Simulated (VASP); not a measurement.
Here is the system:

```
SrSe
1.0
    0.00000     3.16376     3.16376
    3.16376     0.00000     3.16376
    3.16376     3.16376     0.00000
Sr Se
1 1
Direct
  0.00000   0.00000   0.00000
  0.50000   0.50000   0.50000
```

All values below come from PBEsol GGA, VASP's PBE PAW potentials (set 64) (plane waves; VASP 6.6.1). Numerical set-up: 520 eV cut-off, 7×7×7 Γ-centred mesh, Gaussian smearing of 0.050 eV, potentials Sr_sv Se.

### Question
Give the stress tensor in GPa (positive for a compressed cell).

### Answer

```
-2.33   0.00   0.00
 0.00  -2.33   0.00
 0.00   0.00  -2.33
```
The pressure is its mean diagonal, -2.33 GPa.

The compound is SrSe in the rock salt structure. This cell is one point of a volume scan, at 1.06 of the reference volume.
